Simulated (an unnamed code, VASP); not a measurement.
# K (K(110)): VASP beside the unnamed code

Aim: how closely do two programs agree when they are given the same cell, functional and k mesh?

Calculated with the unnamed code; plane waves, with VASP 6.6.1 beside it; single point at PBE and single point at RPBE.

**1. The structure**

The cell holds 7 atoms: 7 K. Cell: a = 4.529 Å, b = 4.529 Å, c = 27.189 Å, α = 90.0°, β = 90.0°, γ = 70.5°. Vacuum lies along c.

Structure file:

```cif
data_structure
_symmetry_space_group_name_H-M 'P 1'
_symmetry_Int_Tables_number 1
_cell_length_a 4.5293
_cell_length_b 4.5293
_cell_length_c 27.1890
_cell_angle_alpha 90.000
_cell_angle_beta 90.000
_cell_angle_gamma 70.529
_cell_volume 525.87
loop_
_atom_site_label
_atom_site_type_symbol
_atom_site_fract_x
_atom_site_fract_y
_atom_site_fract_z
_atom_site_occupancy
K1 K 0.00000 0.00000 0.09195 1
K2 K 0.50000 0.50000 0.22797 1
K3 K 0.00000 0.00000 0.36398 1
K4 K 0.50000 0.50000 0.50000 1
K5 K 0.00000 0.00000 0.63602 1
K6 K 0.50000 0.50000 0.77203 1
K7 K 0.00000 0.00000 0.90805 1
```

**2. VASP: single point, PBE**

A single point gives forces, pressure and levels at one fixed geometry, so differences don't come from the geometry; what else differs is listed under the comparison.

Lines of VASP's logs that name or quote its potential files are left out.

Contents of INCAR:

```
SYSTEM = K
PREC = Normal
ENCUT = 350
EDIFF = 1E-06
NELM = 120
ISMEAR = 1
SIGMA = 0.1
LREAL = .FALSE.
ALGO = Normal
GGA = PE
NBANDS = 31
LORBIT = 11
LWAVE = .FALSE.
LCHARG = .FALSE.
KPAR = 4
IDIPOL = 3
LDIPOL = .TRUE.
DIPOL = 0.5 0.5 0.5
LVHAR = .TRUE.
LVACPOTAV = .TRUE.
```

Contents of POSCAR:

```
K
1.0
    3.6981684656     -2.6150000000      0.0000000000
    3.6981684656      2.6150000000      0.0000000000
    0.0000000000      0.0000000000     27.1890107936
K
7
Direct
    0.0000000000      0.0000000000      0.0919489134
    0.5000000000      0.5000000000      0.2279659423
    0.0000000000      0.0000000000      0.3639829711
    0.5000000000      0.5000000000      0.5000000000
    0.0000000000      0.0000000000      0.6360170289
    0.5000000000      0.5000000000      0.7720340577
    0.0000000000      0.0000000000      0.9080510866
```

Contents of KPOINTS:

```
Automatic mesh
0
Gamma
6 6 1
0 0 0
```

The projector-augmented-wave data sets are K_pv (PBE family, release 64).

On the command line:

```console
$ mpirun -np 4 vasp_std
```

Numbers of over 12 decimals in the logs are rounded to 6 here.

Output:

```text
[banner, memory and clock lines left out]
running    4 mpi-ranks, on    1 nodes
 distrk:  each k-point on    1 cores,    4 groups
 distr:  one band on    1 cores,    1 groups

 POSCAR found type information on POSCAR K
 POSCAR found :  1 types and       7 ions
 LDA part: xc-table for (Slater+PW92), standard interpolation
 POSCAR, INCAR and KPOINTS ok, starting setup
 FFT: planning ... GRIDC
 FFT: planning ... GRID_SOFT
 FFT: planning ... GRID
 WAVECAR not read
 entering main loop
       N       E                     dE             d eps       ncg     rms          rms(c)
DAV:   1     0.132479658746E+03    0.13248E+03   -0.17302E+04  1006   0.892E+02
DAV:   2    -0.337075594352E+01   -0.13585E+03   -0.13063E+03   904   0.198E+02
DAV:   3    -0.697825176792E+01   -0.36075E+01   -0.34230E+01  1000   0.253E+01
DAV:   4    -0.705743857454E+01   -0.79187E-01   -0.78963E-01   947   0.319E+00
DAV:   5    -0.706123289634E+01   -0.37943E-02   -0.37929E-02  1085   0.468E-01    0.372E+00
DAV:   6    -0.724633123537E+01   -0.18510E+00   -0.23446E+00  1064   0.493E+00    0.255E+00
DAV:   7    -0.717918672896E+01    0.67145E-01   -0.40439E+00  1104   0.184E+00    0.231E+00
DAV:   8    -0.702714287414E+01    0.15204E+00   -0.59590E-01  1034   0.115E+00    0.403E-01
DAV:   9    -0.702173414354E+01    0.54087E-02   -0.22856E-02  1070   0.519E-01    0.165E-01
DAV:  10    -0.702142473060E+01    0.30941E-03   -0.40106E-03   963   0.328E-01    0.532E-02
DAV:  11    -0.702145374570E+01   -0.29015E-04   -0.14449E-03  1015   0.147E-01    0.339E-02
DAV:  12    -0.702146032403E+01   -0.65783E-05   -0.44987E-04  1056   0.665E-02    0.104E-02
DAV:  13    -0.702146273353E+01   -0.24095E-05   -0.54556E-05  1016   0.207E-02    0.387E-03
DAV:  14    -0.702146347355E+01   -0.74002E-06   -0.51062E-06   728   0.977E-03
|                                                                             |
|           W    W    AA    RRRRR   N    N  II  N    N   GGGG   !!!           |
|           W    W   A  A   R    R  NN   N  II  NN   N  G    G  !!!           |
|           W    W  A    A  R    R  N N  N  II  N N  N  G       !!!           |
|           W WW W  AAAAAA  RRRRR   N  N N  II  N  N N  G  GGG   !            |
|           WW  WW  A    A  R   R   N   NN  II  N   NN  G    G                |
|           W    W  A    A  R    R  N    N  II  N    N   GGGG   !!!           |
|                                                                             |
|     The minimum charge density times volume of the cell along the axis      |
|     of the dipole correction is larger 1E-1, which could mean that your     |
|     workfunction is not accurate as there is no field free region in        |
|     your cell. Please consider either increasing the size of your cell      |
|     along the dipole correction (vacuum dimension) or perhaps               |
|     increasing the precision of your calculation.                           |
|                                                                             |

|                                                                             |
|           W    W    AA    RRRRR   N    N  II  N    N   GGGG   !!!           |
|           W    W   A  A   R    R  NN   N  II  NN   N  G    G  !!!           |
|           W    W  A    A  R    R  N N  N  II  N N  N  G       !!!           |
|           W WW W  AAAAAA  RRRRR   N  N N  II  N  N N  G  GGG   !            |
|           WW  WW  A    A  R   R   N   NN  II  N   NN  G    G                |
|           W    W  A    A  R    R  N    N  II  N    N   GGGG   !!!           |
|                                                                             |
|     Did not find any points to average over, which means that no vacuum     |
|     field-free region was found. Please increase the size of  your cell     |
|     in the dimension of the dipole correction to obtain accurate            |
|     workfunction values.                                                    |
|                                                                             |

   1 F= -.70214635E+01 E0= -.70192441E+01  d E =-.665803E-02
|                                                                             |
|           W    W    AA    RRRRR   N    N  II  N    N   GGGG   !!!           |
|           W    W   A  A   R    R  NN   N  II  NN   N  G    G  !!!           |
|           W    W  A    A  R    R  N N  N  II  N N  N  G       !!!           |
|           W WW W  AAAAAA  RRRRR   N  N N  II  N  N N  G  GGG   !            |
|           WW  WW  A    A  R   R   N   NN  II  N   NN  G    G                |
|           W    W  A    A  R    R  N    N  II  N    N   GGGG   !!!           |
|                                                                             |
|     The minimum charge density times volume of the cell along the axis      |
|     of the dipole correction is larger 1E-1, which could mean that your     |
|     workfunction is not accurate as there is no field free region in        |
|     your cell. Please consider either increasing the size of your cell      |
|     along the dipole correction (vacuum dimension) or perhaps               |
|     increasing the precision of your calculation.                           |
|                                                                             |

|                                                                             |
|           W    W    AA    RRRRR   N    N  II  N    N   GGGG   !!!           |
|           W    W   A  A   R    R  NN   N  II  NN   N  G    G  !!!           |
|           W    W  A    A  R    R  N N  N  II  N N  N  G       !!!           |
|           W WW W  AAAAAA  RRRRR   N  N N  II  N  N N  G  GGG   !            |
|           WW  WW  A    A  R   R   N   NN  II  N   NN  G    G                |
|           W    W  A    A  R    R  N    N  II  N    N   GGGG   !!!           |
|                                                                             |
|     Did not find any points to average over, which means that no vacuum     |
|     field-free region was found. Please increase the size of  your cell     |
|     in the dimension of the dipole correction to obtain accurate            |
|     workfunction values.                                                    |
|                                                                             |
```

OUTCAR, selected parts (step 2):

```text
ion  position               nearest neighbor table
   1  0.000  0.000  0.092-   2 4.53   2 4.53   7 5.00   2 5.23   2 5.23
   2  0.500  0.500  0.228-   3 4.53   3 4.53   1 4.53   1 4.53   3 5.23   3 5.23   1 5.23   1 5.23

  LATTYP: Found a base centered orthorhombic cell.
 ALAT       =     5.2300000000
 B/A-ratio  =     1.4142135624
 C/A-ratio  =     5.1986636317

 Subroutine GETGRP returns: Found  8 space group operations
 (whereof  8 operations were pure point group operations)

The static configuration has the point symmetry D_2h.

 Found     13 irreducible k-points:

   k-points           NKPTS =     13   k-points in BZ     NKDIM =     13   number of bands    NBANDS=     31

   dimension x,y,z NGX =    24 NGY =   24 NGZ =  126
   dimension x,y,z NGXF=    48 NGYF=   48 NGZF=  252

   ENCUT  =  350.0 eV  25.72 Ry    5.07 a.u.   6.91  6.91 41.47*2*pi/ulx,y,z

   NELECT =      49.0000    total number of electrons

 k-points in reciprocal lattice and weights: Automatic mesh
   0.00000000  0.00000000  0.00000000       0.028
   0.16666667  0.00000000  0.00000000       0.111
   0.33333333  0.00000000  0.00000000       0.111
   0.50000000  0.00000000  0.00000000       0.056
   0.16666667  0.16666667  0.00000000       0.056
   0.33333333  0.16666667  0.00000000       0.111
   0.50000000  0.16666667  0.00000000       0.111
  -0.33333333  0.16666667  0.00000000       0.111
  -0.16666667  0.16666667  0.00000000       0.056
   0.33333333  0.33333333  0.00000000       0.056
   0.50000000  0.33333333  0.00000000       0.111
  -0.33333333  0.33333333  0.00000000       0.056
   0.50000000  0.50000000  0.00000000       0.028

 dipolmoment           0.000000      0.000000      0.000000 electrons x Angstroem

 average (electrostatic) potential at core
       1 -17.5452       2 -17.3774       3 -17.3749       4 -17.3817       5 -17.3749
       6 -17.3774       7 -17.5452

 E-fermi :  -1.1805

 k-point     1 :       0.0000    0.0000    0.0000
  band No.  band energies     occupation
    ...
     24      -3.0542      2.00000
     25      -2.4994      2.00000
     26      -2.3544      2.00000
     27      -1.4526      2.00082
     28      -1.3525      2.03538
     29      -0.2087     -0.00000
     30      -0.0649     -0.00000
     31       1.0672      0.00000

 k-point     2 :       0.1667    0.0000    0.0000
  band No.  band energies     occupation
    ...
     23      -2.9145      2.00000
     24      -2.7981      2.00000
     25      -2.2525      2.00000
     26      -2.1119      2.00000
     27      -1.2146      1.54085
     28      -1.1342      0.30129
     29      -0.0144     -0.00000
     30       0.0827     -0.00000
     31       1.1304      0.00000

 k-point     3 :       0.3333    0.0000    0.0000
  band No.  band energies     occupation
    ...
     22      -2.3496      2.00000
     23      -2.1746      2.00000
     24      -2.0659      2.00000
     25      -1.5556      2.00000
     26      -1.4253      2.00292
     27      -0.5690     -0.00000
     28      -0.5384     -0.00000
     29       0.0986     -0.00000
     30       0.2293     -0.00000
     31       0.3491     -0.00000

  Total        0.5359167     -0.0183295     -0.0759058      0.0000000      0.0000000      0.0000000
  in kB        1.6327740     -0.0558445     -0.2312616      0.0000000      0.0000000      0.0000000
  external PRESSURE =       0.4485560 kB  Pullay stress =       0.0000000 kB

  energy-cutoff  :      350.00
  volume of cell :      525.87
      direct lattice vectors                 reciprocal lattice vectors
     3.698168466 -2.615000000  0.000000000     0.135202061 -0.191204589  0.000000000
     3.698168466  2.615000000  0.000000000     0.135202061  0.191204589  0.000000000
     0.000000000  0.000000000 27.189010794     0.000000000  0.000000000  0.036779565

 POSITION                                       TOTAL-FORCE (eV/Angst)
 -----------------------------------------------------------------------------------
      0.00000      0.00000      2.50000         0.000000     -0.000000     -0.078638
      3.69817      0.00000      6.19817         0.000000     -0.000000      0.006403
      0.00000      0.00000      9.89634        -0.000000     -0.000000      0.000897
      3.69817      0.00000     13.59451        -0.000000      0.000000      0.000000
      0.00000      0.00000     17.29267        -0.000000     -0.000000     -0.000897
      3.69817      0.00000     20.99084         0.000000     -0.000000     -0.006403
      0.00000      0.00000     24.68901         0.000000     -0.000000      0.078638
 -----------------------------------------------------------------------------------
    total drift:                               -0.000000     -0.000000      0.000000

  FREE ENERGIE OF THE ION-ELECTRON SYSTEM (eV)
  ---------------------------------------------------
  free  energy   TOTEN  =        -7.0214634735 eV

  energy  without entropy=       -7.0148054414  energy(sigma->0) =       -7.01924413

 total charge
# of ion       s       p       d       tot
------------------------------------------
    1        0.150   5.995   0.010   6.155
    2        0.152   6.011   0.012   6.176
    3        0.151   6.012   0.012   6.175
    4        0.151   6.012   0.012   6.175
    5        0.151   6.012   0.012   6.175
    6        0.152   6.011   0.012   6.176
    7        0.150   5.995   0.010   6.155
--------------------------------------------------
tot          1.058  42.049   0.080  43.186

[... 3 further parts left out ...]
```

This run has no spin polarisation. Its electron count is odd, so without a moment it is a metal by construction.

(Part 1 of 2 ends here.)

[Lines on the potential files, build, host, timing and source positions are cut from VASP's logs without a mark.]

[Logs are printed without paths, hosts, clocks, repeated set-up lines and the standing remarks that a program may print on its own settings, such as how far it seeks lower states.]

[Hosts, paths, dates, database ids (printed as entryN), source tags and the programs' standing remarks are cut or masked in the printed files.]
